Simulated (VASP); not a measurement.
Calculation: LDA (Ceperley-Alder, Perdew-Zunger), VASP's LDA PAW potentials (set 64) (plane waves; VASP).

A VASP calculation is set up with these files.

INCAR:
```
SYSTEM = ZnSe
PREC = Accurate; ENCUT = 500; LREAL = .FALSE.
LASPH = .TRUE.
EDIFF = 1E-6; NELM = 100; ALGO = Normal
LMAXMIX = 4
ISMEAR = 0; SIGMA = 0.05
IBRION = 2; NSW = 30; ISIF = 3
EDIFFG = -0.01
LWAVE = .FALSE.; LCHARG = .FALSE.
LATTICE_CONSTRAINTS = .FALSE. .FALSE. .TRUE.
```

POSCAR:
```
ZnSe
1
    5.6730881250     0.0000000000     0.0000000000
    0.0000000000     4.0219633871     0.0000000000
    0.0000000000     0.0000000000     3.8933091146
Zn Se
2 2
Direct
  0.9973547453   0.0000000000   0.0000000000
  0.4973547453   0.5000000000   0.5000000000
  0.2526452547   0.0000000000   0.5000000000
  0.7526452547   0.5000000000   0.0000000000
```

**KPOINTS**
```
Automatic mesh
0
Gamma
4 6 6
0 0 0
```

POTCAR, in this order: Zn Se (LDA.64 set). Program: vasp_std.

What VASP printed:

### OSZICAR
```
       N       E                     dE             d eps       ncg     rms          rms(c)
DAV:   1     0.222584035832E+03    0.22258E+03   -0.17219E+04  2112   0.185E+03
DAV:   2     0.511144524791E+01   -0.21747E+03   -0.21228E+03  2220   0.361E+02
DAV:   3    -0.149276583795E+02   -0.20039E+02   -0.19935E+02  2544   0.111E+02
DAV:   4    -0.153330602238E+02   -0.40540E+00   -0.40504E+00  2304   0.158E+01
DAV:   5    -0.153365192397E+02   -0.34590E-02   -0.34586E-02  2556   0.142E+00    0.739E+00
DAV:   6    -0.147473280749E+02    0.58919E+00   -0.15573E+00  2810   0.363E+01    0.552E+00
DAV:   7    -0.147259037265E+02    0.21424E-01   -0.99040E-01  2256   0.638E+00    0.203E+00
DAV:   8    -0.147169170104E+02    0.89867E-02   -0.28771E-02  2678   0.234E+00    0.638E-01
DAV:   9    -0.147154923582E+02    0.14247E-02   -0.71448E-03  2854   0.148E+00    0.109E-01
DAV:  10    -0.147154991415E+02   -0.67834E-05   -0.35329E-04  2512   0.290E-01    0.646E-02
DAV:  11    -0.147155152024E+02   -0.16061E-04   -0.83608E-05  3072   0.103E-01    0.957E-03
DAV:  12    -0.147155133664E+02    0.18360E-05   -0.21864E-05  2820   0.954E-02    0.351E-03
DAV:  13    -0.147155135269E+02   -0.16052E-06   -0.17997E-06  1600   0.181E-02
   1 F= -.14715514E+02 E0= -.14715514E+02  d E =-.147155E+02
```

**OUTCAR**
```
------------------------ aborting loop because EDIFF is reached ----------------------------------------
  FORCE on cell =-STRESS in cart. coord.  units (eV):
  Direction    XX          YY          ZZ          XY          YZ          ZX
  --------------------------------------------------------------------------------------
  Total       -1.1385175     -1.5655424     -0.0130381      0.0000000      0.0000000      0.0000000
  in kB      -20.5340089    -28.2357215     -0.2351526      0.0000000      0.0000000      0.0000000
  external PRESSURE =     -16.3349610 kB  Pullay stress =       0.0000000 kB
  volume of cell :       88.83
      direct lattice vectors                 reciprocal lattice vectors
     5.673088125  0.000000000  0.000000000     0.176270838  0.000000000  0.000000000
     0.000000000  4.021963387  0.000000000     0.000000000  0.248634784  0.000000000
     0.000000000  0.000000000  3.893309115     0.000000000  0.000000000  0.256850913
  FREE ENERGIE OF THE ION-ELECTRON SYSTEM (eV)
  ---------------------------------------------------
  free  energy   TOTEN  =       -14.7155135269 eV

  energy  without entropy=      -14.7155135269  energy(sigma->0) =      -14.71551353

 reached required accuracy - stopping structural energy minimisation
```
(Selected blocks of OUTCAR.)

The compound is ZnSe in the zinc blende structure. This is a bulk cell without a surface, standing for a (110) film: a and b are held at a nominal in-plane strain of +2 % each, and c is free to relax. The strains are only roughly equal, since a/b lies slightly below the √2 that equal strains of a cubic crystal would keep.
